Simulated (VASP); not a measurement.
Data:

```
AlFe
1.0
    2.91021     0.00000     0.00000
    0.00000     2.85245     0.00000
    0.00000     0.00000     2.89700
Al Fe
1 1
Direct
  0.50000   0.50000   0.50000
  0.00936   0.00000   0.00000
```

Computed with PBE GGA, VASP's PBE PAW potentials (set 64) (plane waves; VASP). Numerical set-up: 400 eV cut-off, 11×12×11 Γ-centred mesh, first-order Methfessel-Paxton smearing of 0.10 eV, potentials Al Fe.

**Question.** Which forces act on the atoms, in eV/Å?

**Answer.** 
```tsv
atom	Fx	Fy	Fz
Al1	0.210	0.000	0.000
Fe2	-0.210	0.000	0.000
```

**Question.** Give the stress tensor in GPa (positive for a compressed cell).

**Answer.** 
```
-4.38   0.00   0.00
 0.00  -1.92   0.00
 0.00   0.00  -3.81
```
The pressure is its mean diagonal, -3.37 GPa.

The compound is FeAl in the CsCl type structure. The cell was not relaxed at this level, atoms are displaced from their ideal sites. The run is not spin-polarised, so no magnetic state was tried. The electron count is odd and the run is not spin-polarised, which forces a metal.
